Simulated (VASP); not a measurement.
VASP runs on CoSi$_{2}$ (fluorite) share one base input (PBE GGA, plane waves, VASP's PBE PAW potentials (set 64)) and change the settings named in each case.

**INCAR**
```
SYSTEM = CoSi2
PREC = Accurate; ENCUT = 400; LREAL = F
LASPH = T
EDIFF = 1E-6; NELM = 100; ALGO = Normal
LMAXMIX = 4
ISMEAR = 1; SIGMA = 0.1
GGA = PE
ISIF = 2
LWAVE = F; LCHARG = F
```

### POSCAR
```
CoSi2
1
    0.0000000000     2.6535740000     2.7119450000
    2.6229830000     0.0000000000     2.7119450000
    2.6229830000     2.6535740000     0.0000000000
Co Si
1 2
Direct
  0.0000000000   0.0000000000   0.0000000000
  0.2500000000   0.2500000000   0.2500000000
  0.7399360000   0.7600640000   0.7600640000
```

### KPOINTS
```
kpoints
0
G
  9 9 9
0 0 0
```

POTCAR, in this order: Co Si (PBE.64 set). Program: vasp_std.

```csv
change,E(σ→0) (eV/atom),pressure (GPa),largest force (eV/Å),−TS (eV)
base run,-6.4208,3.60,0.514,-0.0006
"LDAU = .TRUE., LDAUJ = 0 0, LDAUL = 2 -1, LDAUTYPE = 2, LDAUU = 1.0 0",-6.1254,2.39,0.499,-0.0006
"LDAU = .TRUE., LDAUJ = 0 0, LDAUL = 2 -1, LDAUTYPE = 2, LDAUU = 2.0 0",-5.8345,…,…,-0.0005
"LDAU = .TRUE., LDAUJ = 0 0, LDAUL = 2 -1, LDAUTYPE = 2, LDAUU = 3.0 0",-5.5486,-0.22,0.461,-0.0004
"LDAU = .TRUE., LDAUJ = 0 0, LDAUL = 2 -1, LDAUTYPE = 2, LDAUU = 4.0 0",-5.2678,-1.46,0.443,-0.0003
"LDAU = .TRUE., LDAUJ = 0 0, LDAUL = 2 -1, LDAUTYPE = 2, LDAUU = 5.0 0",-4.9927,-2.64,0.427,-0.0002
"LDAU = .TRUE., LDAUJ = 0 0, LDAUL = 2 -1, LDAUTYPE = 2, LDAUU = 6.0 0",-4.7237,-4.09,0.415,-0.0003
"LDAU = .TRUE., LDAUJ = 0 0, LDAUL = 2 -1, LDAUTYPE = 2, LDAUU = 8.0 0",-4.2059,…,…,0.0000
"LDAU = .TRUE., LDAUJ = 0 0, LDAUL = 2 -1, LDAUTYPE = 2, LDAUU = 5.0 0, LMAXMIX = 2",-4.9927,-2.74,0.427,-0.0002
```

Question: Fill in the missing entries.

Answer: 
- LDAU = .TRUE., LDAUJ = 0 0, LDAUL = 2 -1, LDAUTYPE = 2, LDAUU = 2.0 0, pressure (GPa): 1.12
- LDAU = .TRUE., LDAUJ = 0 0, LDAUL = 2 -1, LDAUTYPE = 2, LDAUU = 2.0 0, largest force (eV/Å): 0.481
- LDAU = .TRUE., LDAUJ = 0 0, LDAUL = 2 -1, LDAUTYPE = 2, LDAUU = 8.0 0, pressure (GPa): -7.17
- LDAU = .TRUE., LDAUJ = 0 0, LDAUL = 2 -1, LDAUTYPE = 2, LDAUU = 8.0 0, largest force (eV/Å): 0.389

Energies of different potentials or functionals have different zeros.

Left out are runs that ran out of time, are held back, or changed the cell or the kind of run, fixed moments of cells without a moment, rows past the twelfth, gaps on odd meshes, pressures of charged cells and columns that move by less than the noise.

The compound is CoSi2 in the fluorite structure. The cell was not relaxed at this level, it is distorted from the ideal structure. The run is not spin-polarised, so no magnetic state was tried. The electron count is odd and the run is not spin-polarised, which forces a metal.
